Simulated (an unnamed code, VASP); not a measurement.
# CuF: VASP beside the unnamed code, part 2 of 2

Aim: how closely do two programs agree when they are given the same cell, functional and k mesh? The cell is generated by rule, not measured, and may not be a known phase. The cell is taken from a series of runs on this material, whose earlier steps may have relaxed, scaled, displaced or heated it; both programs get it as it stands.

VASP 6.6.1 and the unnamed code.

So far. Step 3 (unnamed code: single point, r2SCAN, pair 1): The run ends at a pressure of 0.20 GPa, with forces up to 0.10 eV/Å.

The structure was built from a prototype and need not be the compound's stable phase.

## 5. The unnamed code: single point, r2SCAN, pair 2

Level of this step: the unnamed code beside VASP: Kohn-Sham DFT, plane waves, r2SCAN (unnamed code).

With cell and atoms fixed, the geometry can't cause a difference; cores, projectors, grids and the points listed under the comparison can.

The cell is taken from a series of runs on this material, whose earlier steps may have relaxed, scaled, displaced or heated it; both programs get it as it stands.

Input file input.yaml:

```yaml
crystal:
  lattice:
    - [2.7384665451, 0.0, 0.0]
    - [0.0, 2.7384665451, 0.0]
    - [0.0, 0.0, 5.4769330902]
  atoms:
    - { symbol: Cu, position: [0.0, 0.0, 0.0] }
    - { symbol: Cu, position: [0.0, 0.0, 0.5] }
    - { symbol: F, position: [0.4791701655, 0.4533124165, 0.25] }
    - { symbol: F, position: [0.5208298345, 0.5466875835, 0.75] }
kpoints:
  mp_grid: { grid: [14, 14, 8] }
hamiltonian:
  xc: r2scan
scf:
  occupations: { method: methfessel_paxton, width: 0.15 }
output:
  forces: true
  stress: true
  eigenvalues: true
```

The run is started by

```console
> dft run input.yaml --threads 4 --pin off --max-ram 7168MiB --backend cpu --events-out ev --progress --plain --runs-dir out
```

Numbers of over 12 decimals in the logs are rounded to 6 here.

The log of the run:

```text
[...]
Crystal: 4 atoms, lattice volume = 41.073 Å³
Basis set: ecut = 500 eV, 983 PW (Γ), exchange–correlation on 80×80×160 points (64 copies of the dense FFT grid, shifted against one another)
Bands: 32, of which v1, the nominal top of the filled ones, is band 26 counted from 1 (25 counted from 0)
Symmetry: 4 space group operations
[...]
k-points: 500 of 1568
[...]
k-point 0: bands = [... 22 lower, 10.9374, 10.9809, 11.0028, 11.0980, 11.2318, 16.0763, 16.6655, 27.3672, ... 2 higher]
  k-point 1: bands = [... 22 lower, 10.9413, 10.9692, 10.9942, 11.0943, 11.2301, 15.1418, 17.7038, 26.4576, ... 2 higher]
  k-point 2: bands = [... 22 lower, 10.9455, 10.9513, 10.9979, 11.0873, 11.2516, 14.0748, 19.0752, 25.0406, ... 2 higher]
  k-point 499: bands = [... 22 lower, 11.0358, 11.0358, 11.3410, 11.3410, 17.3046, 17.3046, 19.7701, 19.7701, ... 2 higher]
[key lines of the parts left out:]
SCF converged after 8 iterations
Free energy (F): -14879.788022 eV
Fermi energy:    11.335217 eV
P = ⅓ Tr σ = 0.5813 GPa (5.813 kbar)
```

Wall time 17 s (4 threads of Arm Neoverse V1, shared host).

The run ends at a pressure of 0.58 GPa, with forces up to 0.18 eV/Å.

## 6. VASP: single point, r2SCAN, pair 2

The same cell, functional, mesh and smearing now go to VASP, with its own data sets.

Input file INCAR:

```
SYSTEM = CuF
PREC = Accurate
ENCUT = 660
EDIFF = 1E-06
NELM = 120
ISMEAR = 1
SIGMA = 0.15
LREAL = .FALSE.
ALGO = Normal
METAGGA = R2SCAN
LASPH = .TRUE.
NBANDS = 24
LORBIT = 11
LWAVE = .FALSE.
LCHARG = .FALSE.
ISIF = 2
GGA_COMPAT = .FALSE.
LMIXTAU = .TRUE.
KPAR = 2
```

Input file POSCAR:

```
CuF
1.0
    2.7384665451      0.0000000000      0.0000000000
    0.0000000000      2.7384665451      0.0000000000
    0.0000000000      0.0000000000      5.4769330902
Cu F
2 2
Direct
    0.0000000000      0.0000000000      0.0000000000
    0.0000000000      0.0000000000      0.5000000000
    0.4791701655      0.4533124165      0.2500000000
    0.5208298345      0.5466875835      0.7500000000
```

Input file KPOINTS:

```
Automatic mesh
0
Gamma
14 14 8
0 0 0
```

Potentials, in the order of the species: Cu and F (PBE family, release 64).

The run is started by

```console
> mpirun -np 2 vasp_std
```

The log of the run:

```text
[banner, memory and clock lines left out]
running    2 mpi-ranks, on    1 nodes
[...]
[... a notice as in an earlier step ...]

 LDA part: xc-table for (None), standard interpolation
 POSCAR, INCAR and KPOINTS ok, starting setup
[...]
entering main loop
       N       E                     dE             d eps       ncg     rms          rms(c)
DAV:   1     0.353701710060E+03    0.35370E+03   -0.21554E+04 25632   0.293E+03
DAV:   2     0.555656378395E+01   -0.34815E+03   -0.32886E+03 24544   0.497E+02
DAV:   3    -0.400080144904E+02   -0.45565E+02   -0.43911E+02 30784   0.197E+02
DAV:   4    -0.412098474293E+02   -0.12018E+01   -0.11992E+01 28040   0.336E+01
[...]
DAV:  18    -0.315246034275E+02    0.11617E-05   -0.68889E-06 25256   0.294E-02    0.330E-03
DAV:  19    -0.315246023135E+02    0.11140E-05   -0.82200E-07 16416   0.162E-02    0.341E-03
DAV:  20    -0.315246026744E+02   -0.36094E-06   -0.23199E-07 12368   0.792E-03
   1 F= -.31524603E+02 E0= -.31530613E+02  d E =0.180300E-01
```

From OUTCAR (step 6):

```text
  Total        0.1105976      0.1613084      0.1276050     -0.1638232      0.0000000      0.0000000
  in kB        4.3142382      6.2923842      4.9776689     -6.3904837      0.0000000      0.0000000
  external PRESSURE =       5.1947638 kB  Pullay stress =       0.0000000 kB

 POSITION                                       TOTAL-FORCE (eV/Angst)
 -----------------------------------------------------------------------------------
      0.00000      0.00000      0.00000         0.000000      0.000000      0.000000
      0.00000      0.00000      2.73847         0.000000      0.000000      0.000000
      1.31219      1.24138      1.36923        -0.090317     -0.147495      0.000000
      1.42628      1.49709      4.10770         0.090317      0.147495      0.000000
 -----------------------------------------------------------------------------------
    total drift:                                0.000000      0.000000      0.000000

  FREE ENERGIE OF THE ION-ELECTRON SYSTEM (eV)
  ---------------------------------------------------
  free  energy   TOTEN  =       -31.5246026744 eV

  energy  without entropy=      -31.5426326303  energy(sigma->0) =      -31.53061266

[... 2 parts as in an earlier step ...]

[... 1 further part left out ...]
[key lines of the parts left out:]
E-fermi :   4.8947
```

The run ends at a pressure of 0.52 GPa, with forces up to 0.17 eV/Å.

## 7. Differences

What differs besides the data sets and the points named for the pairs above, as far as they apply: the data sets hold 52 valence electrons in the unnamed code (on its default PAW (the set named soft_2) files) and 36 in VASP. Total energies have different zeros and are not compared.

Compared:

```
      quantity  unnamed  VASP  difference
pressure (GPa)    0.58  0.52       +0.06
```

Forces (eV/Å; atoms numbered as in POSCAR):

```
atom        unnamed x, y, z           VASP x, y, z
 Cu1    0.000, 0.000, 0.000    0.000, 0.000, 0.000
 Cu2    0.000, 0.000, 0.000    0.000, 0.000, 0.000
  F3  -0.097, -0.156, 0.000  -0.090, -0.147, 0.000
  F4    0.097, 0.156, 0.000    0.090, 0.147, 0.000
```

The forces differ by 4.3 meV/Å r.m.s., which is 6.0 % of the r.m.s. force of 0.071 eV/Å (both taken over all components).

## 8. What came out

| Property | Result |
| --- | --- |
| r.m.s. force difference (single point, r2SCAN, pair 1) | 2.1 meV/Å |
| r.m.s. force difference (single point, r2SCAN, pair 2) | 4.3 meV/Å |

In words: The r.m.s. force difference is 4.3 meV/Å (single point, r2SCAN, pair 2), within the 12 meV/Å picked in this series as the mark of a large difference. The data sets hold unlike numbers of valence electrons (52 in the unnamed code and 36 in VASP), so part of the differences may come from the potentials. Such differences can come from data sets, numerical settings and the points named under the comparisons, not from the functional's error against experiment.

[Lines on the potential files, build, host, timing and source positions are cut from VASP's logs without a mark.]

[Logs are printed without paths, hosts, clocks, repeated set-up lines and the standing remarks that a program may print on its own settings, such as how far it seeks lower states.]

[Hosts, paths, dates, database ids (printed as entryN), source tags and the programs' standing remarks are cut or masked in the printed files.]

[VASP runs that did not converge can be left out without a line of their own.]
